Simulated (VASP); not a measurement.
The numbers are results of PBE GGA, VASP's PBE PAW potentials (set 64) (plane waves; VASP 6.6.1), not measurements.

Input for VASP

**POSCAR**
```
TiO2
1.0
  4.5179630000   0.0000000000   0.0000000000
  0.0000000000   4.5179630000   0.0000000000
  0.0000000000   0.0000000000   2.9065360000
Ti O
2 4
direct
  0.5000000000   0.5000000000   0.0000000000
  0.0000000000   0.0000000000   0.5000000000
  0.6956800000   0.6956800000   0.5000000000
  0.3043200000   0.3043200000   0.5000000000
  0.8043200000   0.1956800000   0.0000000000
  0.1956800000   0.8043200000   0.0000000000
```

### KPOINTS
```
Automatic mesh
0
Gamma
2 2 3
0 0 0
```

INCAR:
```
ALGO = Normal
EDIFF = 1E-6
ENCUT = 400
GGA = PE
ISIF = 2
ISMEAR = -1
LASPH = .TRUE.
LCHARG = .FALSE.
LMAXMIX = 4
LREAL = .FALSE.
LWAVE = .FALSE.
NELM = 100
PREC = Accurate
SIGMA = 0.02
SYSTEM = TiO2
```

POTCAR, in this order: Ti_sv O (PBE.64 set). Program: vasp_std.

At this cut-off the stress carries a Pulay error, which pulls relaxed volumes low. Gaps are read on the run's mesh, which can miss a band edge.

Estimate the energy per atom (σ→0), pressure, largest force, band gap (on the k-mesh).

- energy per atom (σ→0) = -858.3 kJ/mol of atoms
- band gap (on the k-mesh) = 1.94 eV
- pressure = 13.33 GPa
- largest force = 0.261 eV/Å

OSZICAR:
```
...
DAV:   8    -0.534962670863E+02   -0.83657E-01   -0.29098E+00   408   0.162E+01    0.352E+00
DAV:   9    -0.533726235242E+02    0.12364E+00   -0.14215E+00   416   0.110E+01    0.130E+00
DAV:  10    -0.533725818072E+02    0.41717E-04   -0.11492E-01   412   0.272E+00    0.227E-01
DAV:  11    -0.533725278673E+02    0.53940E-04   -0.77357E-03   428   0.721E-01    0.731E-02
DAV:  12    -0.533725329280E+02   -0.50607E-05   -0.68766E-04   440   0.186E-01    0.405E-02
DAV:  13    -0.533725192668E+02    0.13661E-04   -0.39783E-05   436   0.740E-02    0.119E-02
DAV:  14    -0.533725192130E+02    0.53831E-07   -0.51902E-06   336   0.239E-02
   1 F= -.53372519E+02 E0= -.53372519E+02  d E =-.973468E-11
```

The structure is rutile TiO2 from a computed database's entry, with the cell scaled to a compressed size and not relaxed; the large positive pressure comes from that compression. The k-mesh is coarse (spacing up to 0.72 per Å, 2π included), so the numbers may not be converged in it. The run is one of a series of settings (KPOINTS 2×2×3 Γ-centred mesh against the base run), some of them coarse on purpose.
